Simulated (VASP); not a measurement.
# NaZn4As3 (P1) in VASP: single point with r2SCAN

Aim: the single point of NaZn4As3 with r2SCAN.

Everything below comes from runs of VASP 6.6.1. Logs are shortened: lines on timing, memory, paths and dates and some standing lists are left out, and cuts for length are marked.

## Step 1: The cell of the first run

The typed cell holds 8 atoms: a = 4.238 Å, b = 4.285 Å, c = 11.988 Å, α = 102.56°, β = 101.72°, γ = 58.14°.

## Step 2: Single point, r2SCAN

POSCAR

```
NaZn4As3
1.0
    2.0465979100      3.7103730900     -0.0493417800
   -2.0942723700      3.7378976900     -0.0809490600
    0.0989268200     -2.6803744100     11.6839162800
Na Zn As
1 4 3
Direct
    0.5021250000      0.5032360000      0.4992940000
    0.0959040000      0.0970050000      0.2789080000
    0.9189790000      0.9001190000      0.7242410000
    0.2969260000      0.3029750000      0.8997970000
    0.7047310000      0.6870940000      0.0975030000
    0.2246570000      0.2136850000      0.6769360000
    0.7716020000      0.7835110000      0.3213430000
    0.9978140000      0.9848070000      0.0037780000
```

INCAR.step1

```
SYSTEM = NaZn4As3
PREC     = Accurate       ! precision mode
ENCUT    = 520            ! plane-wave cutoff, eV
ISMEAR   = -5             ! smearing method
SIGMA    = 0.1            ! smearing width, eV
LREAL    = .False.        ! projectors in reciprocal space
LASPH    = .True.         ! aspherical terms in the spheres
NELM     = 100            ! most SCF steps
GGA      = PE             ! functional
ALGO     = Normal         ! electronic algorithm
EDIFF    = 1E-4           ! SCF threshold, eV
LWAVE    = .True.         ! write WAVECAR
LCHARG   = .False.        ! write CHGCAR
```

INCAR.step2

```
SYSTEM = NaZn4As3
PREC     = Accurate       ! precision mode
ENCUT    = 520            ! plane-wave cutoff, eV
EDIFF    = 1E-6           ! SCF threshold, eV
ISMEAR   = -1             ! smearing method
SIGMA    = 0.1            ! smearing width, eV
LREAL    = .False.        ! projectors in reciprocal space
LASPH    = .True.         ! aspherical terms in the spheres
NELM     = 100            ! most SCF steps
ALGO     = Normal         ! electronic algorithm
ISIF     = 2              ! what is computed and relaxed
LWAVE    = .False.        ! write WAVECAR
LCHARG   = .False.        ! write CHGCAR
METAGGA  = R2SCAN         ! meta-GGA
LMIXTAU  = .True.       
LORBIT   = 11             ! projections on sites
ISTART   = 1
```

KPOINTS

```
Automatic mesh
0
Gamma
  5 5 2
  0.5 0 0
```

Potentials or basis: VASP PAW PBE potentials, release 64 (Na_pv, Zn, As).

Launch:

```
$ cat potpaw_PBE.64/Na_pv/POTCAR potpaw_PBE.64/Zn/POTCAR potpaw_PBE.64/As/POTCAR > POTCAR
$ cp INCAR.step1 INCAR
$ mpirun -np 1 vasp_std > vasp.out
$ cp INCAR.step2 INCAR
$ mpirun -np 1 vasp_std > vasp.out
```

OUTCAR:

```text
SYSTEM = NaZn4As3
   PREC = Accurate
   ENCUT = 520
   EDIFF = 1E-6
   ISMEAR = -1
   LREAL = .False.
   LASPH = .True.
   NELM = 100
   ISIF = 2
   METAGGA = R2SCAN
   LORBIT = 11
   ISTART = 1

 ion  position               nearest neighbor table
   1  0.502  0.503  0.499-
   2  0.096  0.097  0.279-   7 2.43   7 2.48   7 2.55
   3  0.919  0.900  0.724-   6 2.49   6 2.50   6 2.50
   4  0.297  0.303  0.900-   6 2.59   8 2.62   8 2.68   8 2.87
   5  0.705  0.687  0.098-   7 2.60   8 2.65   8 2.66   8 2.70
   6  0.225  0.214  0.677-   3 2.49   3 2.50   3 2.50   4 2.59
   7  0.772  0.784  0.321-   2 2.43   2 2.48   2 2.55   5 2.60
   8  0.998  0.985  0.004-   4 2.62   5 2.65   5 2.66   4 2.68   5 2.70   4 2.87

  LATTYP: Found a triclinic cell.
 ALAT       =     4.2376722482
 B/A-ratio  =     0.9772068579
 C/A-ratio  =     2.9494656861
 COS(alpha) =     0.0086202388
 COS(beta)  =     0.3252172187
 COS(gamma) =     0.4770200625

  Lattice vectors:

 A1 = (  -2.0465979100,  -3.7103730900,   0.0493417800)
 A2 = (  -4.1408702800,   0.0275246000,  -0.0316072800)
 A3 = (  -0.0512523600,  -4.7678963700, -11.5536254400)

Analysis of symmetry for initial positions (statically):
=====================================================================
 Subroutine PRICEL returns:
 Original cell was already a primitive cell.

 Routine SETGRP: Setting up the symmetry group for a
 triclinic supercell.

 Subroutine GETGRP returns: Found  1 space group operations
 (whereof  1 operations were pure point group operations)
 out of a pool of  2 trial point group operations.

The static configuration has the point symmetry C_1 .

Analysis of symmetry for dynamics (positions and initial velocities):
=====================================================================
 Subroutine PRICEL returns:
 Original cell was already a primitive cell.

 Routine SETGRP: Setting up the symmetry group for a
 triclinic supercell.

 Subroutine GETGRP returns: Found  1 space group operations
 (whereof  1 operations were pure point group operations)
 out of a pool of  2 trial point group operations.

The dynamic configuration has the point symmetry C_1 .

 Subroutine INISYM returns: Found  1 space group operations
 (whereof  1 operations are pure point group operations),
 and found     1 'primitive' translations

----------------------------------------------------------------------------------------

                                     Primitive cell

  volume of cell :     179.4394

  direct lattice vectors                    reciprocal lattice vectors
     2.046597910  3.710373090 -0.049341780     0.242178205  0.136320652  0.029222434
    -2.094272370  3.737897690 -0.080949060    -0.240858117  0.133288235  0.032616607
     0.098926820 -2.680374410 11.683916280    -0.000645994  0.001499143  0.085937125

  length of vectors
     4.237672248  4.285371472 11.987831044     0.279441503  0.277204309  0.085952627

  position of ions in fractional coordinates (direct lattice)
     0.502125000  0.503236000  0.499294000
     0.095904000  0.097005000  0.278908000
     0.918979000  0.900119000  0.724241000
     0.296926000  0.302975000  0.899797000
     0.704731000  0.687094000  0.097503000
     0.224657000  0.213685000  0.676936000
     0.771602000  0.783511000  0.321343000
     0.997814000  0.984807000  0.003778000

  ion indices of the primitive-cell ions
   primitive index   ion index
                 1           1
                 2           2
                 3           3
                 4           4
                 5           5
                 6           6
                 7           7
                 8           8

----------------------------------------------------------------------------------------

 KPOINTS: Automatic mesh

Automatic generation of k-mesh.
 Grid dimensions read from file:
 generate k-points for:    5    5    2

 Generating k-lattice:

  Cartesian coordinates                     Fractional coordinates (reciprocal lattice)
     0.048435641  0.027264130  0.005844487     0.200000000 -0.000000000 -0.000000000
    -0.048171623  0.026657647  0.006523321     0.000000000  0.200000000  0.000000000
    -0.000322997  0.000749571  0.042968562     0.000000000  0.000000000  0.500000000

  Length of vectors
     0.055888301  0.055440862  0.042976314

  Shift w.r.t. Gamma in fractional coordinates (k-lattice)
     0.500000000  0.000000000  0.000000000

 Subroutine IBZKPT returns following result:
 ===========================================

 Found     26 irreducible k-points:

 Following reciprocal coordinates:
            Coordinates               Weight
  0.100000  0.000000 -0.000000      2.000000
  0.300000 -0.000000 -0.000000      2.000000
  0.500000  0.000000  0.000000      1.000000
  0.100000  0.200000 -0.000000      2.000000
  0.300000  0.200000  0.000000      2.000000
  0.500000  0.200000 -0.000000      2.000000
[... 16 lines left out ...]
  0.300000  0.400000  0.500000      2.000000
  0.500000  0.400000  0.500000      2.000000
 [... further k-points ...]
   k-points           NKPTS =     26   k-points in BZ     NKDIM =     26   number of bands    NBANDS=     42
   number of dos      NEDOS =    301   number of ions     NIONS =      8
   total plane-waves  NPLWV =  92160
   dimension x,y,z NGX =    32 NGY =   32 NGZ =   90
   dimension x,y,z NGXF=    64 NGYF=   64 NGZF=  180
   ions per type =               1   4   3
   NGX,Y,Z   is equivalent  to a cutoff of  12.55, 12.41, 12.48 a.u.
   NGXF,Y,Z  is equivalent  to a cutoff of  25.11, 24.83, 24.96 a.u.
 SYSTEM =  NaZn4As3
   PREC   = accura    normal or accurate (medium, high low for compatibility)
   ISTART =      1    job   : 0-new  1-cont  2-samecut
   ICHARG =      0    charge: 1-file 2-atom 10-const
   ISPIN  =      1    spin polarized calculation?
   LNONCOLLINEAR =      F non collinear calculations
   LSORBIT =      F    spin-orbit coupling
   LASPH  =      T    aspherical Exc in radial PAW
   ENCUT  =  520.0 eV  38.22 Ry    6.18 a.u.   7.88  7.97 22.29*2*pi/ulx,y,z
   NELM   =    100;   NELMIN=  2; NELMDL=  0     # of ELM steps
   EDIFF  = 0.1E-05   stopping-criterion for ELM
   LREAL  =      F    real-space projection
   EDIFFG = 0.1E-04   stopping-criterion for IOM
   NSW    =      0    number of steps for IOM
   IBRION =     -1    ionic relax: 0-MD 1-quasi-New 2-CG
   NFREE  =      0    steps in history (QN), initial steepest desc. (CG)
   ISIF   =      2    stress and relaxation
   ISYM   =      2    0-nonsym 1-usesym 2-fastsym
   POTIM  = 0.5000    time-step for ionic-motion
   TEBEG  =    0.0;   TEEND  =   0.0 temperature during run
   PSTRESS=    0.0 pullay stress
   NELECT =      70.0000    total number of electrons
   NUPDOWN=      -1.0000    fix difference up-down
   EMIN   =  10.00;   EMAX   =-10.00  energy-range for DOS
   EFERMI =   0.00;   METHOD = LEGACY
   ISMEAR =    -1;   SIGMA  =   0.10  broadening in eV -4-tet -1-fermi 0-gaus
   EFERMI_NEDOS =   21; number of points for ismear=-14 and -15
   IALGO  =     38    algorithm
   IMIX   =      4    mixing-type and parameters
     AMIX     =   0.40;   BMIX     =  1.00
     AMIX_MAG =   1.60;   BMIX_MAG =  1.00
  volume/ion in A,a.u.               =      22.43       151.36
  Fermi-wavevector in a.u.,A,eV,Ry     =   1.196194  2.260479 19.468302  1.430880
  Thomas-Fermi vector in A             =   2.332140
   LORBIT       =     11    0 simple, 1 ext, 2 COOP (PROOUT), +10 PAW based schemes
   METAGGA = R2SCAN    functional components
   LHFCALC =     F    Hartree Fock is set to
   AEXX    =    0.0000 exact exchange contribution
   IVDW    =     0    specifies the selected vdW correction
   LEPSILON=     F    determine dielectric tensor
   LRPA    =     F    only Hartree local field effects (RPA)
 non-spin polarized calculation
  energy-cutoff  :      520.00
  volume of cell :      179.44
 maximum number of plane-waves:      4853
   NGX = 15   NGY = 15   NGZ = 45

 number of electron      70.0000018 magnetization

 Free energy of the ion-electron system (eV)
  ---------------------------------------------------
  ext. energy  EPLUGINS =         0.00000000
  ---------------------------------------------------
  free energy    TOTEN  =       -85.79056512 eV

  energy without entropy =      -85.78489979  energy(sigma->0) =      -85.78773246

 E-fermi :   2.1128     XC(G=0):  -9.8117

 val. band max:        1.8148371821   @ k =   0.1000   0.0000  -0.0000
 cond. band min:       2.3083237820   @ k =   0.5000   0.0000   0.0000
 fundamental gap:      0.4934865999
 Fermi energy:         2.1127681187

 k-point     1 :       0.1000    0.0000   -0.0000
  band No.  band energies     occupation
      1     -23.3620      2.00000
      2     -23.3523      2.00000
      3     -23.3460      2.00000
      4     -10.0842      2.00000
      5      -9.5816      2.00000
      6      -9.4250      2.00000
[... 34 lines left out ...]
     41       6.1436      0.00000
     42       6.7884      0.00000

 k-point     2 :       0.3000   -0.0000   -0.0000
  band No.  band energies     occupation
      1     -23.3643      2.00000
      2     -23.3555      2.00000
      3     -23.3451      2.00000
      4      -9.5761      2.00000
      5      -9.1911      2.00000
      6      -9.0674      2.00000
[... 34 lines left out ...]
     41       6.1894      0.00000
     42       6.5121      0.00000

 k-point     3 :       0.5000    0.0000    0.0000
  band No.  band energies     occupation
      1     -23.3662      2.00000
      2     -23.3571      2.00000
      3     -23.3446      2.00000
      4      -9.1423      2.00000
      5      -8.9228      2.00000
      6      -8.8466      2.00000
[... 34 lines left out ...]
     41       6.1090      0.00000
     42       6.5236      0.00000

 k-point     4 :       0.1000    0.2000   -0.0000
  band No.  band energies     occupation
      1     -23.3627      2.00000
      2     -23.3528      2.00000
      3     -23.3459      2.00000
      4      -9.9550      2.00000
      5      -9.4959      2.00000
      6      -9.3183      2.00000
[... 844 lines left out ...]
     41       6.1328      0.00000
     42       6.4963      0.00000

 k-point    23 :       0.3000    0.4000    0.5000
  band No.  band energies     occupation
      1     -23.3661      2.00000
      2     -23.3536      2.00000
      3     -23.3454      2.00000
      4      -9.4560      2.00000
      5      -9.1115      2.00000
      6      -8.9977      2.00000
[... 34 lines left out ...]
     41       6.2081      0.00000
     42       6.5715      0.00000

 k-point    24 :       0.5000    0.4000    0.5000
  band No.  band energies     occupation
      1     -23.3674      2.00000
      2     -23.3537      2.00000
      3     -23.3452      2.00000
      4      -9.2553      2.00000
      5      -8.9678      2.00000
      6      -8.9036      2.00000
[... 34 lines left out ...]
     41       6.1585      0.00000
     42       6.6661      0.00000

 [... further k-points ...]

------------------------ aborting loop because EDIFF is reached ----------------------------------------

  FORCE on cell =-STRESS in cart. coord.  units (eV):
  Direction    XX          YY          ZZ          XY          YZ          ZX
  --------------------------------------------------------------------------------------
  -------------------------------------------------------------------------------------
  Total       -3.1953805     -6.1096614     -6.6490107      0.3190459      0.5973690     -0.2020535
  in kB      -28.5308939    -54.5519063    -59.3676456      2.8486949      5.3337846     -1.8040939
  external PRESSURE =     -47.4834819 kB  Pullay stress =       0.0000000 kB

 VOLUME and BASIS-vectors are now :
 -----------------------------------------------------------------------------
  energy-cutoff  :      520.00
  volume of cell :      179.44
      direct lattice vectors                 reciprocal lattice vectors
     2.046597910  3.710373090 -0.049341780     0.242178205  0.136320652  0.029222434
    -2.094272370  3.737897690 -0.080949060    -0.240858117  0.133288235  0.032616607
     0.098926820 -2.680374410 11.683916280    -0.000645994  0.001499143  0.085937125

 POSITION                                       TOTAL-FORCE (eV/Angst)
 -----------------------------------------------------------------------------------
      0.02313      2.40582      5.76820         0.023414      0.007216     -0.009708
      0.02071     -0.02914      3.24615        -0.161963     -0.229144      0.088290
      0.06733      4.83307      8.34376        -0.094542     -0.089154     -0.181181
      0.06219     -0.17760     10.47398         0.104482      0.009726     -0.166257
      0.01298      4.92176      1.04882        -0.090851      0.066897      0.242966
      0.07924     -0.18215      7.88088         0.049485      0.073757      0.824056
     -0.02994      4.93030      3.65305         0.205665      0.196901     -0.647774
     -0.01996      7.37324     -0.08481        -0.035690     -0.036198     -0.150391
 -----------------------------------------------------------------------------------
    total drift:                                0.031897     -0.003165     -0.069707

  FREE ENERGIE OF THE ION-ELECTRON SYSTEM (eV)
  ---------------------------------------------------
  free  energy   TOTEN  =       -85.7905651222 eV

  energy  without entropy=      -85.7848997906  energy(sigma->0) =      -85.78773246

 total charge

# of ion       s       p       d       tot
------------------------------------------
    1        0.038   5.973   0.000   6.012
    2        0.561   0.398   9.770  10.728
    3        0.556   0.390   9.769  10.715
    4        0.522   0.321   9.777  10.620
    5        0.520   0.332   9.778  10.630
    6        1.213   1.590   0.021   2.824
    7        1.209   1.600   0.022   2.831
    8        1.217   1.545   0.020   2.782
--------------------------------------------------
tot          5.836  12.150  39.156  57.142
```

Wall time 8.9 min (1 thread of Intel Xeon Platinum 8488C (Sapphire Rapids), shared host); peak memory 0.42 GiB.

Results:

```
Free energy                                           : -85.7906 eV
Pressure                                              : -4.7 GPa
Largest force                                         : 0.829 eV/Å
Band gap on the k mesh                                : 0.49 eV (least direct gap 1.38 eV)
Valence electrons inside the program's atomic spheres : Na 6.01; Zn 10.73, 10.71, 10.62, 10.63; As 2.82, 2.83, 2.78
```

Forces on the atoms (eV/Å):
```
Na   0.023  0.007 -0.010
Zn  -0.162 -0.229  0.088
Zn  -0.095 -0.089 -0.181
Zn   0.104  0.010 -0.166
Zn  -0.091  0.067  0.243
As   0.049  0.074  0.824
As   0.206  0.197 -0.648
As  -0.036 -0.036 -0.150
```

Caveat: the cell stands under tension; semilocal functionals underestimate gaps, and a narrow one can read as zero; the PAW data sets were made with another functional, which shifts forces and pressure a little; a shifted mesh leaves out Γ, where band edges can lie.
